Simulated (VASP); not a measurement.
Method: HSE06 screened hybrid, VASP's PBE PAW potentials (set 64) (plane waves; VASP).

VASP ran on this input.

**KPOINTS**
```
Automatic mesh
0
gamma
6 6 6
0 0 0
```

### KPOINTS_OPT
```
named points and PBE's band edges
8
Reciprocal
  0.000000   0.000000   0.000000 1 ! GAMMA
  0.500000   0.000000   0.500000 1 ! X
  0.500000   0.500000   0.500000 1 ! L
  0.500000   0.250000   0.750000 1 ! W
  0.375000   0.375000   0.750000 1 ! K
  0.625000   0.250000   0.625000 1 ! U
  0.035710   0.035710   0.035710 1 ! near an edge
  0.035710   0.000000   0.035710 1 ! near an edge
```

### INCAR
```
! general
SYSTEM   = KCl
PREC     = Accurate
ENCUT    = 520
LREAL    = .FALSE.   ! projection in real space or not
LASPH    = .TRUE.   ! aspherical one-centre terms
ISYM     = 3

! electronic loop
EDIFF    = 1E-6   ! SCF stop (eV)
NELM     = 60   ! most electronic steps
ALGO     = Normal

! smearing
ISMEAR   = 0   ! Gaussian
SIGMA    = 0.05   ! width (eV)

! functional
GGA      = PE
LHFCALC  = .TRUE.
AEXX     = 0.25
HFSCREEN = 0.2
PRECFOCK = Fast

! ions
ISIF     = 2   ! forces and stress, cell fixed

! output
LWAVE    = .FALSE.
LCHARG   = .FALSE.
```

**POSCAR**
```
KCl
1
    0.0000000000     3.1910210739     3.1910210739
    3.1910210739     0.0000000000     3.1910210739
    3.1910210739     3.1910210739     0.0000000000
K Cl
1 1
Direct
  0.0000000000   0.0000000000   0.0000000000
  0.5000000000   0.5000000000   0.5000000000
```

POTCAR, in this order: K_sv Cl (PBE.64 set). Program: vasp_std. Read from the step before: WAVECAR.

The run wrote:

OUTCAR:
```
 ion  position               nearest neighbor table
   1  0.000  0.000  0.000-   2 3.19   2 3.19   2 3.19   2 3.19   2 3.19   2 3.19
   2  0.500  0.500  0.500-   1 3.19   1 3.19   1 3.19   1 3.19   1 3.19   1 3.19
  LATTYP: Found a face centered cubic cell.
 ALAT       =     6.3820421478
 Subroutine PRICEL returns:
 Original cell was already a primitive cell.
 Subroutine GETGRP returns: Found 48 space group operations
The static configuration has the point symmetry O_h .
The dynamic configuration has the point symmetry O_h .
 Subroutine INISYM returns: Found 48 space group operations
 Subroutine IBZKPT returns following result:
 Found     16 irreducible k-points:

 Following reciprocal coordinates:
            Coordinates               Weight
  0.000000  0.000000  0.000000      1.000000
  0.166667  0.000000  0.000000      8.000000
  0.333333  0.000000  0.000000      8.000000
  0.500000  0.000000  0.000000      4.000000
  0.166667  0.166667  0.000000      6.000000
  0.333333  0.166667  0.000000     24.000000
  0.500000  0.166667  0.000000     24.000000
 -0.333333  0.166667  0.000000     24.000000
 -0.166667  0.166667  0.000000     12.000000
  0.333333  0.333333  0.000000      6.000000
  0.500000  0.333333  0.000000     24.000000
 -0.333333  0.333333  0.000000     12.000000
  0.500000  0.500000  0.000000      3.000000
  0.500000  0.333333  0.166667     24.000000
 -0.333333  0.333333  0.166667     24.000000
 -0.333333  0.500000  0.166667     12.000000
 Subroutine IBZKPT_HF returns following result:
   k-points           NKPTS =     16   k-points in BZ     NKDIM =    216   number of bands    NBANDS=     12
   number of dos      NEDOS =    301   number of ions     NIONS =      2
   total plane-waves  NPLWV =  46656
   dimension x,y,z NGX =    36 NGY =   36 NGZ =   36
   dimension x,y,z NGXF=    72 NGYF=   72 NGZF=   72
   ions per type =               1   1
   PREC   = accura    normal or accurate (medium, high low for compatibility)
...
```

File OSZICAR:
```
       N       E                     dE             d eps       ncg     rms          rms(c)
DAV:   1    -0.788241209449E+01   -0.78824E+01   -0.13387E-01   384   0.441E+00    0.116E+00
DAV:   2    -0.788390353544E+01   -0.14914E-02   -0.54992E-03   488   0.673E-01    0.689E-01
DAV:   3    -0.788368330550E+01    0.22023E-03   -0.47043E-04   524   0.208E-01    0.392E-01
DAV:   4    -0.788363434683E+01    0.48959E-04   -0.11019E-04   476   0.936E-02    0.224E-01
DAV:   5    -0.788362509134E+01    0.92555E-05   -0.24158E-05   612   0.416E-02    0.129E-01
DAV:   6    -0.788362216657E+01    0.29248E-05   -0.39485E-06   480   0.198E-02    0.751E-02
DAV:   7    -0.788362141583E+01    0.75075E-06   -0.14031E-06   340   0.126E-02
   1 F= -.78836214E+01 E0= -.78836214E+01  d E =-.417964E-15
       N       E                     dE             ncg
```

### OUTCAR
```
------------------------ aborting loop because EDIFF is reached ----------------------------------------
  FORCE on cell =-STRESS in cart. coord.  units (eV):
  Direction    XX          YY          ZZ          XY          YZ          ZX
  --------------------------------------------------------------------------------------
  Total       -0.1082877     -0.1082877     -0.1082877     -0.0000000      0.0000000      0.0000000
  in kB       -2.6697518     -2.6697518     -2.6697518     -0.0000000      0.0000000      0.0000000
  external PRESSURE =      -2.6697518 kB  Pullay stress =       0.0000000 kB
  volume of cell :       64.99
      direct lattice vectors                 reciprocal lattice vectors
     0.000000000  3.191021074  3.191021074    -0.156689658  0.156689658  0.156689658
     3.191021074  0.000000000  3.191021074     0.156689658 -0.156689658  0.156689658
     3.191021074  3.191021074  0.000000000     0.156689658  0.156689658 -0.156689658
  FREE ENERGIE OF THE ION-ELECTRON SYSTEM (eV)
  ---------------------------------------------------
  free  energy   TOTEN  =        -7.8836214158 eV

  energy  without entropy=       -7.8836214158  energy(sigma->0) =       -7.88362142

  exchange ACFDT corr.  =         0.00000000  see jH, gK, PRB 81, 115126
```
(Selected blocks of OUTCAR.)

The compound is KCl in the rock salt structure. Its cell was relaxed with PBE first and held fixed here, so some stress is left under HSE06.
